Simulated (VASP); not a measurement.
# VRe4: core-level shifts, part 2 of 5

Which atoms of VRe4 bind their core electrons more tightly, and does the hole change the order?

VASP 6.6.1, plane waves and PAW; the level of theory is named at each step.

So far: The starting structure; Relaxation.

## (2) Relaxation (continued)

Level of this step: PBEsol, spin-polarised from a ferromagnetic start; plane waves and PAW (Re, V_sv) (VASP).

From OUTCAR (step 2):

```text
ion  position               nearest neighbor table
   1  0.000  0.000  0.650-   5 2.59   6 2.59   7 2.59   8 2.59   2 2.99   3 2.99   3 2.99   2 2.99
                            17 2.99
   2  0.500  0.000  0.650-   5 2.59   6 2.59   7 2.59   8 2.59   1 2.99   4 2.99   4 2.99   1 2.99
                            18 2.99
   3  0.000  0.500  0.650-   5 2.59   6 2.59   7 2.59   8 2.59   1 2.99   4 2.99   1 2.99   4 2.99
                            19 2.99
   4  0.500  0.500  0.650-   5 2.59   6 2.59   7 2.59   8 2.59   2 2.99   3 2.99   2 2.99   3 2.99
                            20 2.99
   5  0.250  0.250  0.575-   1 2.59   2 2.59   3 2.59   4 2.59  17 2.59  18 2.59  19 2.59  20 2.59
                             6 2.99   7 2.99   7 2.99   6 2.99   9 2.99
   6  0.750  0.250  0.575-   1 2.59   2 2.59   3 2.59   4 2.59  17 2.59  18 2.59  19 2.59  20 2.59
                             5 2.99   8 2.99   8 2.99   5 2.99  10 2.99
   7  0.250  0.750  0.575-   1 2.59   2 2.59   3 2.59   4 2.59  17 2.59  18 2.59  19 2.59  20 2.59
                             5 2.99   8 2.99   5 2.99   8 2.99  11 2.99
   8  0.750  0.750  0.575-   1 2.59   2 2.59   3 2.59   4 2.59  17 2.59  18 2.59  19 2.59  20 2.59
                             6 2.99   7 2.99   6 2.99   7 2.99  12 2.99
   9  0.250  0.250  0.425-  13 2.59  14 2.59  15 2.59  16 2.59  17 2.59  18 2.59  19 2.59  20 2.59
                            10 2.99  11 2.99  11 2.99  10 2.99   5 2.99
  10  0.750  0.250  0.425-  13 2.59  14 2.59  15 2.59  16 2.59  17 2.59  18 2.59  19 2.59  20 2.59
                             9 2.99  12 2.99  12 2.99   9 2.99   6 2.99
  11  0.250  0.750  0.425-  13 2.59  14 2.59  15 2.59  16 2.59  17 2.59  18 2.59  19 2.59  20 2.59
                             9 2.99  12 2.99   9 2.99  12 2.99   7 2.99
  12  0.750  0.750  0.425-  13 2.59  14 2.59  15 2.59  16 2.59  17 2.59  18 2.59  19 2.59  20 2.59
                            10 2.99  11 2.99  10 2.99  11 2.99   8 2.99
  13  0.000  0.000  0.350-   9 2.59  10 2.59  11 2.59  12 2.59  14 2.99  15 2.99  15 2.99  14 2.99
                            17 2.99
  14  0.500  0.000  0.350-   9 2.59  10 2.59  11 2.59  12 2.59  13 2.99  16 2.99  16 2.99  13 2.99
                            18 2.99
  15  0.000  0.500  0.350-   9 2.59  10 2.59  11 2.59  12 2.59  13 2.99  16 2.99  13 2.99  16 2.99
                            19 2.99
  16  0.500  0.500  0.350-   9 2.59  10 2.59  11 2.59  12 2.59  14 2.99  15 2.99  14 2.99  15 2.99
                            20 2.99
  17  0.000  0.000  0.500-   5 2.59   6 2.59   7 2.59   8 2.59   9 2.59  10 2.59  11 2.59  12 2.59
                             1 2.99  13 2.99
  18  0.500  0.000  0.500-   5 2.59   6 2.59   7 2.59   8 2.59   9 2.59  10 2.59  11 2.59  12 2.59
                             2 2.99  14 2.99
  19  0.000  0.500  0.500-   5 2.59   6 2.59   7 2.59   8 2.59   9 2.59  10 2.59  11 2.59  12 2.59
                             3 2.99  15 2.99
  20  0.500  0.500  0.500-   5 2.59   6 2.59   7 2.59   8 2.59   9 2.59  10 2.59  11 2.59  12 2.59
                             4 2.99  16 2.99

  LATTYP: Found a simple tetragonal cell.
 ALAT       =     5.9800000000
 C/A-ratio  =     3.3411371237

 Subroutine GETGRP returns: Found 16 space group operations
 (whereof 16 operations were pure point group operations)

The static configuration has the point symmetry D_4h.

 Found      3 irreducible k-points:

   k-points           NKPTS =      3   k-points in BZ     NKDIM =      3   number of bands    NBANDS=    126

   dimension x,y,z NGX =    28 NGY =   28 NGZ =   90
   dimension x,y,z NGXF=    56 NGYF=   56 NGZF=  180

   ENCUT  =  330.0 eV  24.25 Ry    4.92 a.u.   8.86  8.86 29.59*2*pi/ulx,y,z

   NELECT =     164.0000    total number of electrons

 k-points in reciprocal lattice and weights: Automatic mesh
   0.00000000  0.00000000  0.00000000       0.111
   0.33333333  0.00000000  0.00000000       0.444
   0.33333333  0.33333333  0.00000000       0.444

 average (electrostatic) potential at core
       1 -46.2426       2 -46.2426       3 -46.2426       4 -46.2426       5 -46.6961
       6 -46.6961       7 -46.6961       8 -46.6961       9 -46.6961      10 -46.6961
      11 -46.6961      12 -46.6961      13 -46.2426      14 -46.2426      15 -46.2426
      16 -46.2426      17 -79.8688      18 -79.8688      19 -79.8688      20 -79.8688

 E-fermi :   0.6319

 spin component 1
 k-point     1 :       0.0000    0.0000    0.0000
  band No.  band energies     occupation
    ...
     76       0.2053      1.00000
     77       0.2442      1.00000
     78       0.2442      1.00000
     79       0.2954      1.00000
     80       0.2954      1.00000
     81       0.7473      0.05144
     82       0.7473      0.05144
     83       1.3253      0.00000
     84       1.3253      0.00000
     85       1.4346      0.00000
    ...

 k-point     2 :       0.3333    0.0000    0.0000
  band No.  band energies     occupation
    ...
     76       0.3873      0.99973
     77       0.4447      0.99596
     78       0.4797      0.98434
     79       0.5007      0.96826
     80       0.5518      0.87144
     81       0.6327      0.49548
     82       0.6880      0.21399
     83       0.8239      0.00331
     84       0.9989      0.00000
     85       1.0436      0.00000
    ...

 k-point     3 :       0.3333    0.3333    0.0000
  band No.  band energies     occupation
    ...
     81       0.4129      0.99902
     82       0.4129      0.99902
     83       0.4201      0.99863
     84       0.5202      0.94289
     85       1.1415      0.00000
     86       1.1745      0.00000
     87       1.2714      0.00000
     88       1.2714      0.00000
     89       1.4472      0.00000
     90       1.5426      0.00000
    ...

 spin component 2
 k-point     1 :       0.0000    0.0000    0.0000
  band No.  band energies     occupation
    ...
     76       0.2053      1.00000
     77       0.2439      1.00000
     78       0.2439      1.00000
     79       0.2950      1.00000
     80       0.2950      1.00000
     81       0.7472      0.05155
     82       0.7472      0.05155
     83       1.3251      0.00000
     84       1.3254      0.00000
     85       1.4345      0.00000
    ...

 k-point     2 :       0.3333    0.0000    0.0000
  band No.  band energies     occupation
    ...
     76       0.3872      0.99973
     77       0.4445      0.99598
     78       0.4796      0.98439
     79       0.5006      0.96839
     80       0.5517      0.87171
     81       0.6323      0.49774
     82       0.6876      0.21533
     83       0.8238      0.00333
     84       0.9988      0.00000
     85       1.0434      0.00000
    ...

 k-point     3 :       0.3333    0.3333    0.0000
  band No.  band energies     occupation
    ...
     80       0.2597      1.00000
     81       0.4127      0.99903
     82       0.4127      0.99903
     83       0.4198      0.99865
     84       0.5201      0.94310
     85       1.1413      0.00000
     86       1.1746      0.00000
     87       1.2713      0.00000
     88       1.2715      0.00000
     89       1.4470      0.00000
    ...

  energy-cutoff  :      330.00
  volume of cell :      714.49
      direct lattice vectors                 reciprocal lattice vectors
     5.980000000  0.000000000  0.000000000     0.167224080  0.000000000  0.000000000
     0.000000000  5.980000000  0.000000000     0.000000000  0.167224080  0.000000000
     0.000000000  0.000000000 19.980000000     0.000000000  0.000000000  0.050050050

 POSITION                                       TOTAL-FORCE (eV/Angst)
 -----------------------------------------------------------------------------------
      0.00000      0.00000     12.95031        -0.000000     -0.000000      0.034089
      2.99000      0.00000     12.95031        -0.000000     -0.000000      0.034089
      0.00000      2.99000     12.95031        -0.000000      0.000000      0.034089
      2.99000      2.99000     12.95031        -0.000000     -0.000000      0.034089
      1.49500      1.49500     11.52708        -0.000000      0.000000      0.024232
      4.48500      1.49500     11.52708         0.000000      0.000000      0.024232
      1.49500      4.48500     11.52708         0.000000      0.000000      0.024232
      4.48500      4.48500     11.52708         0.000000      0.000000      0.024232
      1.49500      1.49500      8.45292        -0.000000      0.000000     -0.024232
      4.48500      1.49500      8.45292         0.000000      0.000000     -0.024232
      1.49500      4.48500      8.45292         0.000000     -0.000000     -0.024232
      4.48500      4.48500      8.45292        -0.000000     -0.000000     -0.024232
      0.00000      0.00000      7.02969         0.000000     -0.000000     -0.034089
      2.99000      0.00000      7.02969         0.000000     -0.000000     -0.034089
      0.00000      2.99000      7.02969         0.000000     -0.000000     -0.034089
      2.99000      2.99000      7.02969         0.000000     -0.000000     -0.034089
      0.00000      0.00000      9.99000         0.000000     -0.000000      0.000000
      2.99000      0.00000      9.99000        -0.000000      0.000000      0.000000
      0.00000      2.99000      9.99000         0.000000      0.000000      0.000000
      2.99000      2.99000      9.99000         0.000000      0.000000      0.000000
 -----------------------------------------------------------------------------------
    total drift:                                0.000000      0.000000      0.000000

  FREE ENERGIE OF THE ION-ELECTRON SYSTEM (eV)
  ---------------------------------------------------
  free  energy   TOTEN  =      -237.0316632618 eV

  energy  without entropy=     -236.9554687031  energy(sigma->0) =     -236.99356598

 reached required accuracy - stopping structural energy minimisation

 total charge
# of ion       s       p       d       tot
------------------------------------------
    1        0.623   0.464   4.888   5.975
    2        0.623   0.464   4.888   5.975
    3        0.623   0.464   4.888   5.975
    4        0.623   0.464   4.888   5.975
    5        0.668   0.712   4.946   6.327
    6        0.668   0.712   4.946   6.327
    7        0.668   0.712   4.946   6.327
    8        0.668   0.712   4.946   6.327
    9        0.668   0.712   4.946   6.327
   10        0.668   0.712   4.946   6.327
   11        0.668   0.712   4.946   6.327
   12        0.668   0.712   4.946   6.327
   13        0.623   0.464   4.888   5.975
   14        0.623   0.464   4.888   5.975
   15        0.623   0.464   4.888   5.975
   16        0.623   0.464   4.888   5.975
   17        2.329   6.291   3.130  11.750
   18        2.329   6.291   3.130  11.750
   19        2.329   6.291   3.130  11.750
   20        2.329   6.291   3.130  11.750
--------------------------------------------------
tot         19.648  34.573  91.195 145.415

 magnetization (x)
# of ion       s       p       d       tot
------------------------------------------
    1       -0.000  -0.000  -0.000  -0.000
    2       -0.000  -0.000  -0.000  -0.000
    3       -0.000  -0.000  -0.000  -0.000
    4       -0.000  -0.000  -0.000  -0.000
    5       -0.000  -0.000   0.000   0.000
    6       -0.000  -0.000   0.000   0.000
    7       -0.000  -0.000   0.000   0.000
    8       -0.000  -0.000   0.000   0.000
    9       -0.000  -0.000   0.000   0.000
   10       -0.000  -0.000   0.000   0.000
   11       -0.000  -0.000   0.000   0.000
   12       -0.000  -0.000   0.000   0.000
   13       -0.000  -0.000  -0.000  -0.000
   14       -0.000  -0.000  -0.000  -0.000
   15       -0.000  -0.000  -0.000  -0.000
   16       -0.000  -0.000  -0.000  -0.000
   17       -0.000  -0.000  -0.000  -0.000
   18       -0.000  -0.000  -0.000  -0.000
   19       -0.000  -0.000  -0.000  -0.000
   20       -0.000  -0.000  -0.000  -0.000
--------------------------------------------------
tot         -0.000  -0.000  -0.002  -0.002
```

CONTCAR:

```
VRe4
   1.00000000000000
     5.9800000000000004    0.0000000000000000    0.0000000000000000
     0.0000000000000000    5.9800000000000004    0.0000000000000000
     0.0000000000000000    0.0000000000000000   19.9800000000000004
  Re              V
    16     4
Selective dynamics
Direct
     0.0000000000000000    0.0000000000000000    0.6481634471092395   T   T   T
     0.5000000000000000    0.0000000000000000    0.6481634471092395   T   T   T
     0.0000000000000000    0.5000000000000000    0.6481634471092395   T   T   T
     0.5000000000000000    0.5000000000000000    0.6481634471092395   T   T   T
     0.2500000000000000    0.2500000000000000    0.5769307528594028   T   T   T
     0.7500000000000000    0.2500000000000000    0.5769307528594028   T   T   T
     0.2500000000000000    0.7500000000000000    0.5769307528594028   T   T   T
     0.7500000000000000    0.7500000000000000    0.5769307528594028   T   T   T
     0.2500000000000000    0.2500000000000000    0.4230692471405973   T   T   T
     0.7500000000000000    0.2500000000000000    0.4230692471405973   T   T   T
     0.2500000000000000    0.7500000000000000    0.4230692471405973   T   T   T
     0.7500000000000000    0.7500000000000000    0.4230692471405973   T   T   T
     0.0000000000000000    0.0000000000000000    0.3518365528907605   T   T   T
     0.5000000000000000    0.0000000000000000    0.3518365528907605   T   T   T
     0.0000000000000000    0.5000000000000000    0.3518365528907605   T   T   T
     0.5000000000000000    0.5000000000000000    0.3518365528907605   T   T   T
     0.0000000000000000    0.0000000000000000    0.5000000000000000   F   F   F
     0.5000000000000000    0.0000000000000000    0.5000000000000000   F   F   F
     0.0000000000000000    0.5000000000000000    0.5000000000000000   F   F   F
     0.5000000000000000    0.5000000000000000    0.5000000000000000   F   F   F
```

The moments of the start collapse, so the state is non-magnetic; other starts or orders were not tried. The PAW data sets were made with PBE, which is usual practice but a small mismatch for other functionals. The data set Re keeps the semicore shell frozen, which is cheaper and a little less accurate. The run keeps the 16 symmetry operations of its start, so it cannot find a distortion of lower symmetry.

Relaxation path:

```csv
step,energy less that of the first step (eV),largest force (eV/Å)
1,0.0000,0.8502
2,-0.2548,0.0512
3,-0.2552,0.0341
```

The atoms that moved most (Å):

```
atom     dx     dy      dz  length
 Re8  0.000  0.000   0.042   0.042
 Re7  0.000  0.000   0.042   0.042
 Re6  0.000  0.000   0.042   0.042
 Re5  0.000  0.000   0.042   0.042
Re12  0.000  0.000  -0.042   0.042
Re11  0.000  0.000  -0.042   0.042
Re10  0.000  0.000  -0.042   0.042
 Re9  0.000  0.000  -0.042   0.042
```

The relaxed structure:

```cif
data_structure
_symmetry_space_group_name_H-M 'P 1'
_symmetry_Int_Tables_number 1
_cell_length_a 5.9800
_cell_length_b 5.9800
_cell_length_c 19.9800
_cell_angle_alpha 90.000
_cell_angle_beta 90.000
_cell_angle_gamma 90.000
_cell_volume 714.49
loop_
_atom_site_label
_atom_site_type_symbol
_atom_site_fract_x
_atom_site_fract_y
_atom_site_fract_z
_atom_site_occupancy
Re1 Re 0.00000 0.00000 0.64816 1
Re2 Re 0.50000 0.00000 0.64816 1
Re3 Re 0.00000 0.50000 0.64816 1
Re4 Re 0.50000 0.50000 0.64816 1
Re5 Re 0.25000 0.25000 0.57693 1
Re6 Re 0.75000 0.25000 0.57693 1
Re7 Re 0.25000 0.75000 0.57693 1
Re8 Re 0.75000 0.75000 0.57693 1
Re9 Re 0.25000 0.25000 0.42307 1
Re10 Re 0.75000 0.25000 0.42307 1
Re11 Re 0.25000 0.75000 0.42307 1
Re12 Re 0.75000 0.75000 0.42307 1
Re13 Re 0.00000 0.00000 0.35184 1
Re14 Re 0.50000 0.00000 0.35184 1
Re15 Re 0.00000 0.50000 0.35184 1
Re16 Re 0.50000 0.50000 0.35184 1
V17 V 0.00000 0.00000 0.50000 1
V18 V 0.50000 0.00000 0.50000 1
V19 V 0.00000 0.50000 0.50000 1
V20 V 0.50000 0.50000 0.50000 1
```

Numbers from this step:

```yaml
free_energy_toten: -237.0317 eV
energy_at_zero_smearing: -236.9936 eV
fermi_energy: 0.6319 eV
moment_of_the_cell_from_the_last_line_of_the_log: 0 μB
```

The spin moment in the PAW sphere vanishes on all atoms.

The forces on the free atoms are under 0.05 eV/Å.

Measured cost of this study's runs, whether or not they are used above (VASP, PBEsol, spin-polarised, VRe4, 20 atoms, cutoff 330 eV), all on 8 MPI ranks of AMD EPYC 7R43 (Zen 3), shared host:

| run | k-mesh | runs | wall time |
| --- | --- | --- | --- |
| relaxation of atoms | 3×3×1 | 1 | 2.1 min |
| SCF | 4×4×1 | 1 | 2.3 min |
| SCF, with a core hole | 4×4×1 | 3 | 2.1 to 2.5 min each |

(Continued in part 3 of 5.)

[Lines on the potential files, build, host, timing and source positions are cut from VASP's logs without a mark.]

[Logs are printed without paths, hosts, clocks, repeated set-up lines and the standing remarks that a program may print on its own settings, such as how far it seeks lower states.]

[Hosts, paths, dates, database ids (printed as entryN), source tags and the programs' standing remarks are cut or masked in the printed files.]
